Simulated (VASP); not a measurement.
```
CELL_PARAMETERS angstrom
      0.00000     2.71741     2.71741
      2.71741     0.00000     2.71741
      2.71741     2.71741     0.00000
ATOMIC_POSITIONS crystal
  Ce 0.00000 0.00000 0.00000
  O  0.25000 0.25000 0.25000
  O  0.75000 0.75000 0.75000
```

Method: r2SCAN meta-GGA, VASP's PBE PAW potentials (set 64) (plane waves; VASP 6.6.1). Run with 600 eV cut-off, 10×10×10 Γ-centred mesh, Gaussian smearing of 0.050 eV, potentials Ce O.

Stress in GPa, positive for a compressed cell; the cube axes lie along x, y and z, and the ions stay on their sites.

```tsv
strain	σxx	σyy	σzz
none	0.05	0.05	0.05
εxx = +0.5 %, εyy = +0.5 %	-2.24	-2.24	-0.97
εxx = -0.5 %, εyy = -0.5 %	2.45	2.45	1.14
εxx = +1.0 %, εyy = +1.0 %	-4.43	-4.43	-1.94
εxx = -1.0 %, εyy = -1.0 %	4.96	4.96	2.32
εxx = +1.5 %, εyy = +1.5 %	-6.53	-6.53	-2.83
εxx = -1.5 %, εyy = -1.5 %	7.57	7.57	3.56
εxx = +2.0 %, εyy = +2.0 %	-8.53	-8.53	-3.67
εxx = -2.0 %, εyy = -2.0 %	10.32	10.32	4.92
```

Question: Fit C11 and C12 to these rows, and predict the stress for εxx = +3.0 %, εyy = +3.0 %.

Answer: Least squares on Δσ_i = −C11 ε_i − C12 (ε_j + ε_k) over all components shown gives C11 = 364 GPa and C12 = 107 GPa, and so σxx, σyy, σzz = -14.07, -14.07, -6.37 GPa. The run gave -12.25, -12.25, -5.17 GPa; the difference holds the non-linear terms and numerical noise.

Left out are shears, moved atoms, failed runs and, from the fit, strains over 2.5 %.

The compound is CeO2 in the fluorite structure. The run is not spin-polarised, so no magnetic state was tried.
